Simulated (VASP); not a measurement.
Level of theory: PBE GGA, VASP's PBE PAW potentials (set 64) (plane waves; VASP).

Input for VASP

**POSCAR**
```
Ge
1
    0.0000000000     2.8550209713     2.8550209713
    2.8550209713     0.0000000000     2.8550209713
    2.8550209713     2.8550209713     0.0000000000
Ge
2
Direct
  0.0000000000   0.0000000000   0.0000000000
  0.2500000000   0.2500000000   0.2500000000
```

**INCAR**
```
ALGO = Normal
EDIFF = 1E-8
EDIFFG = -0.001
ENCUT = 400
GGA = PE
IBRION = 1
ISIF = 2
ISMEAR = 1
LASPH = .TRUE.
LCHARG = .FALSE.
LMAXMIX = 4
LREAL = .FALSE.
LWAVE = .FALSE.
NELM = 100
NSW = 30
PREC = Accurate
SIGMA = 0.1
SYSTEM = Ge
```

**KPOINTS**
```
Automatic mesh
0
Gamma
10 10 10
0 0 0
```

POTCAR, in this order: Ge_d (PBE.64 set). Program: vasp_std.

Output

### OSZICAR
```
       N       E                     dE             d eps       ncg     rms          rms(c)
DAV:   1     0.149710686692E+03    0.14971E+03   -0.13664E+04  1730   0.370E+03
DAV:   2     0.951896760316E+01   -0.14019E+03   -0.13794E+03  1700   0.477E+02
DAV:   3    -0.855878140646E+01   -0.18078E+02   -0.17994E+02  1860   0.137E+02
DAV:   4    -0.909542537067E+01   -0.53664E+00   -0.53507E+00  1944   0.277E+01
DAV:   5    -0.910472939030E+01   -0.93040E-02   -0.93035E-02  1906   0.368E+00    0.309E+00
DAV:   6    -0.905471508906E+01    0.50014E-01   -0.21442E-02  1850   0.161E+00    0.185E+00
DAV:   7    -0.902522479274E+01    0.29490E-01   -0.53524E-02  1768   0.230E+00    0.155E-01
DAV:   8    -0.902696153870E+01   -0.17367E-02   -0.67751E-03  1948   0.126E+00    0.579E-02
DAV:   9    -0.902696426110E+01   -0.27224E-05   -0.24610E-04  2184   0.307E-01    0.190E-02
DAV:  10    -0.902699415555E+01   -0.29894E-04   -0.10956E-04  1838   0.161E-01    0.587E-03
DAV:  11    -0.902699557542E+01   -0.14199E-05   -0.11389E-05  2124   0.642E-02    0.191E-03
DAV:  12    -0.902699581226E+01   -0.23683E-06   -0.66544E-07  1910   0.113E-02    0.187E-04
DAV:  13    -0.902699576238E+01    0.49874E-07   -0.31648E-08  2014   0.239E-03    0.151E-04
DAV:  14    -0.902699573424E+01    0.28148E-07   -0.43680E-09   972   0.118E-03    0.231E-05
DAV:  15    -0.902699573374E+01    0.49658E-09   -0.68874E-10   872   0.407E-04
   1 F= -.90269957E+01 E0= -.90270068E+01  d E =-.902700E+01
```

**OUTCAR**
```
------------------------ aborting loop because EDIFF is reached ----------------------------------------
  FORCE on cell =-STRESS in cart. coord.  units (eV):
  Direction    XX          YY          ZZ          XY          YZ          ZX
  --------------------------------------------------------------------------------------
  Total        0.3798990      0.3798990      0.3798990     -0.0000000      0.0000000     -0.0000000
  in kB       13.0773820     13.0773820     13.0773820     -0.0000000      0.0000000     -0.0000000
  external PRESSURE =      13.0773820 kB  Pullay stress =       0.0000000 kB
  volume of cell :       46.54
      direct lattice vectors                 reciprocal lattice vectors
     0.000000000  2.855020971  2.855020971    -0.175130062  0.175130062  0.175130062
     2.855020971  0.000000000  2.855020971     0.175130062 -0.175130062  0.175130062
     2.855020971  2.855020971  0.000000000     0.175130062  0.175130062 -0.175130062
 POSITION                                       TOTAL-FORCE (eV/Angst)
 -----------------------------------------------------------------------------------
      0.00000      0.00000      0.00000        -0.000000     -0.000000     -0.000000
      1.42751      1.42751      1.42751         0.000000      0.000000      0.000000
 -----------------------------------------------------------------------------------
    total drift:                                0.000000      0.000000      0.000000
  FREE ENERGIE OF THE ION-ELECTRON SYSTEM (eV)
  ---------------------------------------------------
  free  energy   TOTEN  =        -9.0269957337 eV

  energy  without entropy=       -9.0270290216  energy(sigma->0) =       -9.02700683

 reached required accuracy - stopping structural energy minimisation
```
(Selected blocks of OUTCAR.)

### OUTCAR
```
 val. band max:        4.7267334239   @ k =   0.0000   0.0000   0.0000

 cond. band min:       4.8289640798   @ k =   0.5000   0.0000   0.0000


 Fermi energy:         4.7507697973

 k-point     1 :       0.0000    0.0000    0.0000
  band No.  band energies     occupation
      1     -20.0443      2.00000
      2     -20.0443      2.00000
      3     -20.0443      2.00000
      4     -20.0108      2.00000
      5     -20.0108      2.00000
      6     -19.8149      2.00000
      7     -19.8149      2.00000
      8     -19.8149      2.00000
      9     -19.8033      2.00000
     10     -19.8033      2.00000
     11      -7.8377      2.00000
     12       4.5115      2.00369
     13       4.7267      1.39426
     14       4.7267      1.39409
     15       4.7267      1.39409
     16       7.2694      0.00000
     17       7.2694      0.00000
     18       7.2694      0.00000

 k-point     2 :       0.1000    0.0000    0.0000
  band No.  band energies     occupation
      1     -20.0497      2.00000
      2     -20.0497      2.00000
      3     -20.0430      2.00000
      4     -20.0034      2.00000
      5     -20.0034      2.00000
      6     -19.8233      2.00000
      7     -19.8233      2.00000
      8     -19.8165      2.00000
      9     -19.7959      2.00000
     10     -19.7959      2.00000
     11      -7.7188      2.00000
     12       2.8065      2.00000
     13       4.5052      2.00282
     14       4.5052      2.00282
     15       5.6185     -0.00000
     16       7.5672      0.00000
     17       7.5672      0.00000
     18       7.8093      0.00000

 k-point     3 :       0.2000    0.0000    0.0000
  band No.  band energies     occupation
      1     -20.0580      2.00000
      2     -20.0580      2.00000
      3     -20.0388      2.00000
      4     -19.9901      2.00000
      5     -19.9901      2.00000
      6     -19.8344      2.00000
      7     -19.8344      2.00000
      8     -19.8211      2.00000
      9     -19.7872      2.00000
...
```

The compound is Ge in the diamond structure. This cell is one point of a volume scan, at 0.98 of the reference volume. PBE leaves no gap here: bands 14 and 15 touch at Γ and are partly filled by the smearing, so the difference between the printed "val. band max" and "cond. band min" isn't a band gap. Real germanium is a semiconductor.
